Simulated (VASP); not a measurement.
Computed with PBE GGA with D3 dispersion (Becke-Johnson damping), VASP's PBE PAW potentials (set 64) (plane waves; VASP).

VASP ran on this input.

KPOINTS:
```
Automatic
0
G
  12 12 9
0 0 0
```

POSCAR:
```
AlB2
1
    1.4595134980    -2.5279510908     0.0000000000
    1.4595134980     2.5279510908     0.0000000000
    0.0000000000     0.0000000000     3.1763205022
Al B
1 2
Direct
  0.0000000000   0.0000000000   0.0000000000
  0.3333330000   0.6666670000   0.5000000000
  0.6666670000   0.3333330000   0.5000000000
```

**INCAR**
```
SYSTEM = AlB2
PREC = Accurate
ENCUT = 520
EDIFF = 1E-7
NELM = 100
ALGO = Normal
LREAL = .FALSE.
LASPH = .TRUE.
ISMEAR = 1
SIGMA = 0.1
GGA = PE
IVDW = 12
LWAVE = .FALSE.
LCHARG = .FALSE.
ISIF = 4
IBRION = 2
NSW = 30
EDIFFG = -0.01
```

POTCAR, in this order: Al B (PBE.64 set). Program: vasp_std.

Output of the run:

OSZICAR:
```
       N       E                     dE             d eps       ncg     rms          rms(c)
DAV:   1     0.603171946401E+01    0.60317E+01   -0.39787E+03  1656   0.885E+02
DAV:   2    -0.186499597415E+02   -0.24682E+02   -0.23083E+02  2216   0.126E+02
DAV:   3    -0.188984579731E+02   -0.24850E+00   -0.24848E+00  1960   0.155E+01
DAV:   4    -0.188989743824E+02   -0.51641E-03   -0.51640E-03  2416   0.668E-01
DAV:   5    -0.188989746741E+02   -0.29180E-06   -0.29071E-06  1984   0.101E-02    0.601E+00
DAV:   6    -0.173815579863E+02    0.15174E+01   -0.31558E+00  1728   0.110E+01    0.285E+00
DAV:   7    -0.171447470709E+02    0.23681E+00   -0.11293E+00  2056   0.651E+00    0.964E-01
DAV:   8    -0.171414371000E+02    0.33100E-02   -0.15180E-02  1712   0.137E+00    0.199E-01
DAV:   9    -0.171412684472E+02    0.16865E-03   -0.98105E-04  2264   0.214E-01    0.803E-02
DAV:  10    -0.171412717917E+02   -0.33445E-05   -0.14492E-05  1984   0.410E-02    0.220E-02
DAV:  11    -0.171412722266E+02   -0.43493E-06   -0.13853E-06  2168   0.116E-02    0.437E-03
DAV:  12    -0.171412721850E+02    0.41679E-07   -0.38693E-08  1464   0.181E-03
   1 F= -.18126343E+02 E0= -.18126269E+02  d E =-.181263E+02
       N       E                     dE             d eps       ncg     rms          rms(c)
DAV:   1    -0.171442251726E+02   -0.29529E-02   -0.70363E-02  2192   0.237E+00    0.173E-01
DAV:   2    -0.171428049543E+02    0.14202E-02   -0.33089E-03  1904   0.420E-01    0.863E-02
DAV:   3    -0.171425245945E+02    0.28036E-03   -0.13149E-03  1952   0.233E-01    0.248E-02
DAV:   4    -0.171425170609E+02    0.75337E-05   -0.35289E-05  1840   0.536E-02    0.938E-03
DAV:   5    -0.171425164161E+02    0.64471E-06   -0.23466E-06  2008   0.109E-02    0.358E-03
DAV:   6    -0.171425163566E+02    0.59554E-07   -0.24346E-07  1792   0.373E-03
   2 F= -.18127582E+02 E0= -.18127213E+02  d E =-.123948E-02
       N       E                     dE             d eps       ncg     rms          rms(c)
DAV:   1    -0.171431238927E+02   -0.60748E-03   -0.85762E-03  2192   0.824E-01    0.624E-02
DAV:   2    -0.171429524925E+02    0.17140E-03   -0.39698E-04  1944   0.146E-01    0.318E-02
DAV:   3    -0.171429185393E+02    0.33953E-04   -0.16484E-04  1888   0.822E-02    0.897E-03
DAV:   4    -0.171429181925E+02    0.34679E-06   -0.47921E-06  1832   0.195E-02    0.338E-03
DAV:   5    -0.171429182639E+02   -0.71411E-07   -0.30983E-07  1936   0.400E-03
   3 F= -.18127985E+02 E0= -.18127714E+02  d E =-.164236E-02
```

**OUTCAR**
```
------------------------ aborting loop because EDIFF is reached ----------------------------------------
 Edisp (eV)   -0.98507
  FORCE on cell =-STRESS in cart. coord.  units (eV):
  Direction    XX          YY          ZZ          XY          YZ          ZX
  --------------------------------------------------------------------------------------
  Total       1.97175     1.97175     1.97594    -0.00000     0.00000    -0.00000
  in kB     134.78198   134.78193   135.06791    -0.00000     0.00000    -0.00000
  external pressure =      134.88 kB  Pullay stress =        0.00 kB
  volume of cell :       23.44
      direct lattice vectors                 reciprocal lattice vectors
     1.463094747 -2.534153975  0.000000000     0.341741368 -0.197304507  0.000000000
     1.463094747  2.534153975  0.000000000     0.341741368  0.197304507  0.000000000
    -0.000000000  0.000000000  3.160790059    -0.000000000  0.000000000  0.316376596
 POSITION                                       TOTAL-FORCE (eV/Angst)
 -----------------------------------------------------------------------------------
      0.00000     -0.00000      0.00000         0.000000      0.000000      0.000000
      1.46309      0.84472      1.58040        -0.000000     -0.000000     -0.000000
      1.46309     -0.84472      1.58040         0.000000      0.000000      0.000000
 -----------------------------------------------------------------------------------
    total drift:                                0.000000     -0.000000      0.000000
  FREE ENERGIE OF THE ION-ELECTRON SYSTEM (eV)
  ---------------------------------------------------
  free  energy   TOTEN  =       -18.1279853052 eV

  energy  without entropy=      -18.1271710718  energy(sigma->0) =      -18.12771389

 reached required accuracy - stopping structural energy minimisation
```
(Selected blocks of OUTCAR.)

File CONTCAR:
```
AlB2
   1.00000000000000
     1.4630947474665559   -2.5341539746224568    0.0000000000000000
     1.4630947474665559    2.5341539746224568    0.0000000000000000
    -0.0000000000000000    0.0000000000000000    3.1607900586796003
  Al              B
     1     2
Direct
     0.0000000000000000    0.0000000000000000    0.0000000000000000
     0.3333330000000032    0.6666669999999968    0.5000000000000000
     0.6666669999999968    0.3333330000000032    0.5000000000000000
```

OUTCAR:
```
 val. band max:       11.1275908574   @ k =   0.3333   0.2500   0.1111

 cond. band min:      11.1576467707   @ k =   0.2500   0.0833   0.3333


 Fermi energy:        11.1336911142

 k-point     1 :       0.0000    0.0000    0.0000
  band No.  band energies     occupation
      1      -5.4913      2.00000
      2       5.6487      2.00000
      3       9.3338      2.00000
      4       9.3338      2.00000
      5      10.6672      2.00000
      6      14.5682      0.00000
      7      14.5683      0.00000
      8      18.6543      0.00000

 k-point     2 :       0.0833    0.0000    0.0000
  band No.  band energies     occupation
      1      -5.3551      2.00000
      2       5.7871      2.00000
      3       8.5662      2.00000
      4       8.9223      2.00000
      5      10.7595      2.00000
      6      14.5567      0.00000
      7      15.2514      0.00000
      8      18.8383      0.00000

 k-point     3 :       0.1667    0.0000    0.0000
  band No.  band energies     occupation
      1      -4.9478      2.00000
      2       6.2003      2.00000
      3       6.8233      2.00000
      4       8.0867      2.00000
      5      11.0728      1.84795
      6      14.3263      0.00000
      7      16.8853      0.00000
      8      19.0182      0.00000

 k-point     4 :       0.2500    0.0000    0.0000
  band No.  band energies     occupation
      1      -4.2727      2.00000
      2       4.8030      2.00000
      3       6.8803      2.00000
      4       7.2663      2.00000
      5      11.5640     -0.00000
      6      13.9885      0.00000
      7      17.0473      0.00000
      8      18.8505      0.00000

 k-point     5 :       0.3333    0.0000    0.0000
  band No.  band energies     occupation
      1      -3.3353      2.00000
      2       2.8060      2.00000
      3       6.6284      2.00000
      4       7.8024      2.00000
      5      12.0830     -0.00000
      6      13.8616      0.00000
      7      15.0004      0.00000
...
```

The compound is AlB2 in the AlB2 type structure. This cell is one point of a volume scan, at 0.94 of the reference volume. Symmetry was kept, so distortions that lower it aren't found. The electron count is odd and the run is not spin-polarised, which forces a metal.
